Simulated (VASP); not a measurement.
# BaCa (Pm-3m) in VASP: vibrations by perturbation theory with PBEsol

Aim: the vibrations by perturbation theory of BaCa with PBEsol.

Program: VASP 6.6.1. These are calculated values, not measurements. Logs are shortened: lines on timing, memory, paths and dates and some standing lists are left out, and cuts for length are marked.

## 1. The cell of the first run

Symmetry: Pm-3m, No. 221, cubic system. Conventional cell: a = 4.632 Å, b = 4.632 Å, c = 4.632 Å, α = 90.00°, β = 90.00°, γ = 90.00°. Within 5.3 Å of Ba (site symmetry m-3m) lie 8 Ca at 4.01 Å and 6 Ba at 4.63 Å. Ca (site symmetry m-3m) has 8 Ba at 4.01 Å and 6 Ca at 4.63 Å within 5.3 Å.

## 2. Vibrations by perturbation theory, PBEsol

Input file INCAR:

```
PREC = Accurate ; ENCUT = 520
EDIFF = 1E-8 ; ISMEAR = -1
SIGMA = 0.15 ; LREAL = F
LASPH = T ; NELM = 80
ALGO = Fast ; ISIF = 2
LWAVE = F ; LCHARG = F
GGA = PS ; NBANDS = 17
IBRION = 8 ; NSW = 1
```

Input file KPOINTS:

```
regular mesh
0
Gamma
  10 10 10
```

Input file POSCAR:

```
BaCa
1.0
    4.6320332597      0.0000000000      0.0000000000
    0.0000000000      4.6320332597      0.0000000000
    0.0000000000      0.0000000000      4.6320332597
Ba Ca
1 1
Direct
    0.5000000000      0.5000000000      0.5000000000
    0.0000000000      0.0000000000      0.0000000000
```

Potentials or basis: VASP PAW PBE potentials, release 64 (Ba_sv, Ca_sv).

On the command line:

```
cat potpaw_PBE.64/Ba_sv/POTCAR potpaw_PBE.64/Ca_sv/POTCAR > POTCAR
mpirun -np 1 vasp_std > vasp.out
```

OUTCAR:

```text
PREC = Accurate
   ENCUT = 520
   EDIFF = 1E-8
   ISMEAR = -1
   LREAL = F
   LASPH = T
   NELM = 80
   ISIF = 2
   GGA = PS
   IBRION = 8
   NSW = 1

 ion  position               nearest neighbor table
   1  0.500  0.500  0.500-
   2  0.000  0.000  0.000-

  LATTYP: Found a simple cubic cell.
 ALAT       =     4.6320332597

  Lattice vectors:

 A1 = (   4.6320332597,   0.0000000000,   0.0000000000)
 A2 = (   0.0000000000,   4.6320332597,   0.0000000000)
 A3 = (   0.0000000000,   0.0000000000,   4.6320332597)

Analysis of symmetry for initial positions (statically):
=====================================================================
 Subroutine PRICEL returns:
 Original cell was already a primitive cell.

 Routine SETGRP: Setting up the symmetry group for a
 simple cubic supercell.

 Subroutine GETGRP returns: Found 48 space group operations
 (whereof 48 operations were pure point group operations)
 out of a pool of 48 trial point group operations.

The static configuration has the point symmetry O_h .

Analysis of symmetry for dynamics (positions and initial velocities):
=====================================================================
 Subroutine PRICEL returns:
 Original cell was already a primitive cell.

 Routine SETGRP: Setting up the symmetry group for a
 simple cubic supercell.

 Subroutine GETGRP returns: Found 48 space group operations
 (whereof 48 operations were pure point group operations)
 out of a pool of 48 trial point group operations.

The dynamic configuration has the point symmetry O_h .

 Subroutine INISYM returns: Found 48 space group operations
 (whereof 48 operations are pure point group operations),
 and found     1 'primitive' translations

----------------------------------------------------------------------------------------

                                     Primitive cell

  volume of cell :      99.3837

  direct lattice vectors                    reciprocal lattice vectors
     4.632033260  0.000000000  0.000000000     0.215887914  0.000000000  0.000000000
     0.000000000  4.632033260  0.000000000     0.000000000  0.215887914  0.000000000
     0.000000000  0.000000000  4.632033260     0.000000000  0.000000000  0.215887914

  length of vectors
     4.632033260  4.632033260  4.632033260     0.215887914  0.215887914  0.215887914

  position of ions in fractional coordinates (direct lattice)
     0.500000000  0.500000000  0.500000000
     0.000000000  0.000000000  0.000000000

  ion indices of the primitive-cell ions
   primitive index   ion index
                 1           1
                 2           2

----------------------------------------------------------------------------------------

 KPOINTS: regular mesh

Automatic generation of k-mesh.
 Grid dimensions read from file:
 generate k-points for:   10   10   10

 Generating k-lattice:

  Cartesian coordinates                     Fractional coordinates (reciprocal lattice)
     0.021588791  0.000000000  0.000000000     0.100000000  0.000000000  0.000000000
     0.000000000  0.021588791  0.000000000     0.000000000  0.100000000  0.000000000
     0.000000000  0.000000000  0.021588791     0.000000000  0.000000000  0.100000000

  Length of vectors
     0.021588791  0.021588791  0.021588791

  Shift w.r.t. Gamma in fractional coordinates (k-lattice)
     0.000000000  0.000000000  0.000000000

 Subroutine IBZKPT returns following result:
 ===========================================

 Found     56 irreducible k-points:

 Following reciprocal coordinates:
            Coordinates               Weight
  0.000000  0.000000  0.000000      1.000000
  0.100000  0.000000  0.000000      6.000000
  0.200000  0.000000  0.000000      6.000000
  0.300000  0.000000  0.000000      6.000000
  0.400000  0.000000  0.000000      6.000000
  0.500000  0.000000  0.000000      3.000000
[... 16 lines left out ...]
  0.200000  0.100000  0.100000     24.000000
  0.300000  0.100000  0.100000     24.000000
 [... further k-points ...]
   k-points           NKPTS =     56   k-points in BZ     NKDIM =     56   number of bands    NBANDS=     17
   number of dos      NEDOS =    301   number of ions     NIONS =      2
   total plane-waves  NPLWV =  46656
   dimension x,y,z NGX =    36 NGY =   36 NGZ =   36
   dimension x,y,z NGXF=    72 NGYF=   72 NGZF=   72
   ions per type =               1   1
   NGX,Y,Z   is equivalent  to a cutoff of  12.92, 12.92, 12.92 a.u.
   NGXF,Y,Z  is equivalent  to a cutoff of  25.84, 25.84, 25.84 a.u.
 SYSTEM =  unknown system
   PREC   = accura    normal or accurate (medium, high low for compatibility)
   ISTART =      0    job   : 0-new  1-cont  2-samecut
   ICHARG =      2    charge: 1-file 2-atom 10-const
   ISPIN  =      1    spin polarized calculation?
   LNONCOLLINEAR =      F non collinear calculations
   LSORBIT =      F    spin-orbit coupling
   LASPH  =      T    aspherical Exc in radial PAW
   ENCUT  =  520.0 eV  38.22 Ry    6.18 a.u.   8.61  8.61  8.61*2*pi/ulx,y,z
   NELM   =     80;   NELMIN=  2; NELMDL= -5     # of ELM steps
   EDIFF  = 0.1E-07   stopping-criterion for ELM
   LREAL  =      F    real-space projection
   EDIFFG = 0.1E-06   stopping-criterion for IOM
   NSW    =      1    number of steps for IOM
   IBRION =      8    ionic relax: 0-MD 1-quasi-New 2-CG
   NFREE  =      0    steps in history (QN), initial steepest desc. (CG)
   ISIF   =      2    stress and relaxation
   ISYM   =      2    0-nonsym 1-usesym 2-fastsym
   POTIM  = 0.5000    time-step for ionic-motion
   TEBEG  =    0.0;   TEEND  =   0.0 temperature during run
   PSTRESS=    0.0 pullay stress
   NELECT =      20.0000    total number of electrons
   NUPDOWN=      -1.0000    fix difference up-down
   EMIN   =  10.00;   EMAX   =-10.00  energy-range for DOS
   EFERMI =   0.00;   METHOD = LEGACY
   ISMEAR =    -1;   SIGMA  =   0.15  broadening in eV -4-tet -1-fermi 0-gaus
   EFERMI_NEDOS =   21; number of points for ismear=-14 and -15
   IALGO  =     68    algorithm
   IMIX   =      4    mixing-type and parameters
     AMIX     =   0.40;   BMIX     =  1.00
     AMIX_MAG =   1.60;   BMIX_MAG =  1.00
  volume/ion in A,a.u.               =      49.69       335.34
  Fermi-wavevector in a.u.,A,eV,Ry     =   0.959356  1.812920 12.522313  0.920364
  Thomas-Fermi vector in A             =   2.088545
   LORBIT       =      0    0 simple, 1 ext, 2 COOP (PROOUT), +10 PAW based schemes
   GGA     = PS    functional components
   LHFCALC =     F    Hartree Fock is set to
   AEXX    =    0.0000 exact exchange contribution
   IVDW    =     0    specifies the selected vdW correction
   LEPSILON=     F    determine dielectric tensor
   LRPA    =     F    only Hartree local field effects (RPA)
 non-spin polarized calculation
 RMM-DIIS sequential band-by-band and
  energy-cutoff  :      520.00
  volume of cell :       99.38
 maximum number of plane-waves:      2721
 NGX is ok and might be reduce to    36
   NGX = 17   NGY = 17   NGZ = 17

--------------------------------------- Ionic step        1  -------------------------------------------

 number of electron      20.0000005 magnetization

 Free energy of the ion-electron system (eV)
  ---------------------------------------------------
  ext. energy  EPLUGINS =         0.00000000
  ---------------------------------------------------
  free energy    TOTEN  =        -4.34012937 eV

  energy without entropy =       -4.11579370  energy(sigma->0) =       -4.22796154

 E-fermi :   1.8447     XC(G=0):  -7.8199

 val. band max:        1.8409667493   @ k =   0.3000   0.3000   0.2000
 cond. band min:       1.8504791282   @ k =   0.2000   0.2000   0.1000
 fundamental gap:      0.0095123789
 Fermi energy:         1.8446939021

 k-point     1 :       0.0000    0.0000    0.0000
  band No.  band energies     occupation
      1     -40.1548      2.00000
      2     -26.5955      2.00000
      3     -21.2123      2.00000
      4     -21.2123      2.00000
      5     -21.2123      2.00000
      6     -11.7161      2.00000
[... 457 lines left out ...]
      4     -21.2125      2.00000
      5     -21.2125      2.00000
      6     -11.8463      2.00000
[... 9 lines left out ...]
     16       4.6031      0.00000
     17       4.6691      0.00000

 [... further k-points ...]

------------------------ aborting loop because EDIFF is reached ----------------------------------------

  FORCE on cell =-STRESS in cart. coord.  units (eV):
  Direction    XX          YY          ZZ          XY          YZ          ZX
  --------------------------------------------------------------------------------------
  -------------------------------------------------------------------------------------
  Total        0.0238899      0.0238899      0.0238899      0.0000000      0.0000000     -0.0000000
  in kB        0.3851329      0.3851329      0.3851329      0.0000000      0.0000000     -0.0000000
  external PRESSURE =       0.3851329 kB  Pullay stress =       0.0000000 kB

 VOLUME and BASIS-vectors are now :
 -----------------------------------------------------------------------------
  energy-cutoff  :      520.00
  volume of cell :       99.38
      direct lattice vectors                 reciprocal lattice vectors
     4.632033260  0.000000000  0.000000000     0.215887914  0.000000000  0.000000000
     0.000000000  4.632033260  0.000000000     0.000000000  0.215887914  0.000000000
     0.000000000  0.000000000  4.632033260     0.000000000  0.000000000  0.215887914

 POSITION                                       TOTAL-FORCE (eV/Angst)
 -----------------------------------------------------------------------------------
      2.31602      2.31602      2.31602         0.000000      0.000000      0.000000
      0.00000      0.00000      0.00000         0.000000      0.000000      0.000000
 -----------------------------------------------------------------------------------
    total drift:                               -0.000000      0.000000      0.000000

  FREE ENERGIE OF THE ION-ELECTRON SYSTEM (eV)
  ---------------------------------------------------
  free  energy   TOTEN  =        -4.3401293686 eV

  energy  without entropy=       -4.1157937042  energy(sigma->0) =       -4.22796154

[... ionic steps 2 to 3 ...]

--------------------------------------- Ionic step        4  -------------------------------------------

------------------------ aborting loop because EDIFF is reached ----------------------------------------

[... ionic steps 5 to 6 ...]

--------------------------------------- Ionic step        7  -------------------------------------------

 Free energy of the ion-electron system (eV)
  ---------------------------------------------------
  ---------------------------------------------------
  free energy    TOTEN  =        -0.40817768 eV

  energy without entropy =       -0.40817768

------------------------ aborting loop because EDIFF is reached ----------------------------------------

 INTERNAL STRAIN TENSOR  FOR ION    2  DIRECTION 1   (eV/Angst):
 -----------------------------------------------------------------------------
     0.00076  0.00000  0.00000
    -0.00000  0.00308  0.00000
     0.00000  0.00000  0.00308

 INTERNAL STRAIN TENSOR FOR ION    2 for displacements in x,y,z  (eV/Angst):
          X           Y           Z          XY          YZ          ZX
  --------------------------------------------------------------------------------
  x     0.00000     0.00000     0.00000     0.00000     0.00000     0.00000
  y     0.00000     0.00000     0.00000     0.00000     0.00000     0.00000
  z     0.00000     0.00000     0.00000     0.00000     0.00000     0.00000

 SECOND DERIVATIVES (NOT SYMMETRIZED)
 ------------------------------------
               1X          1Y          1Z          2X          2Y          2Z
  1X    -1.850243   -0.000000   -0.000000    1.850243    0.000000    0.000000
  1Y    -0.000000   -1.850243   -0.000000    0.000000    1.850243    0.000000
  1Z     0.000000    0.000000   -1.850243   -0.000000   -0.000000    1.850243
  2X     1.855175    0.000000   -0.000000   -1.855175   -0.000000    0.000000
  2Y    -0.000000    1.855175   -0.000000    0.000000   -1.855175    0.000000
  2Z    -0.000000   -0.000000    1.855175    0.000000    0.000000   -1.855175

 Eigenvectors and eigenvalues of the dynamical matrix
 ----------------------------------------------------

   1 f  =    3.821771 THz    24.012898 2PiTHz  127.480572 cm-1    15.805569 meV
             X         Y         Z           dx          dy          dz
      2.316017  2.316017  2.316017     0.474813   -0.000000    0.000000
      0.000000  0.000000  0.000000    -0.880087    0.000000    0.000000
[... 21 lines left out ...]
   6 f/i=    0.002125 THz     0.013355 2PiTHz    0.070898 cm-1     0.008790 meV
             X         Y         Z           dx          dy          dz
      2.316017  2.316017  2.316017    -0.480657    0.737239    0.000000
      0.000000  0.000000  0.000000    -0.259318    0.397746    0.000000

--------------------------------------------------------------------------------------------------------

 ELASTIC MODULI CONTR FROM IONIC RELAXATION (kBar)
 Direction    XX          YY          ZZ          XY          YZ          ZX
 --------------------------------------------------------------------------------
 XX           0.0000      0.0000      0.0000      0.0000      0.0000      0.0000
 YY           0.0000      0.0000      0.0000      0.0000      0.0000      0.0000
 ZZ           0.0000      0.0000      0.0000      0.0000      0.0000      0.0000
 XY           0.0000      0.0000      0.0000      0.0000      0.0000      0.0000
 YZ           0.0000      0.0000      0.0000      0.0000      0.0000      0.0000
 ZX           0.0000      0.0000      0.0000      0.0000      0.0000      0.0000
 --------------------------------------------------------------------------------
```

It took 15 min on 1 thread of Intel Xeon Platinum 8259CL at 2.50GHz (Skylake/Cascade Lake), shared host; peak memory 0.61 GiB.

Results:

```yaml
Highest_phonon_frequency_at_Γ: 127 cm⁻¹
```

Phonon frequencies in cm⁻¹ (negative: imaginary):
| q point | frequencies |
| --- | --- |
| (0.000, 0.000, 0.000) | 0 0 0 127 127 127 |

Caveat: the PAW data sets were made with another functional, which shifts forces and pressure a little; spin-orbit coupling is left out, which moves the levels of the heavy elements.
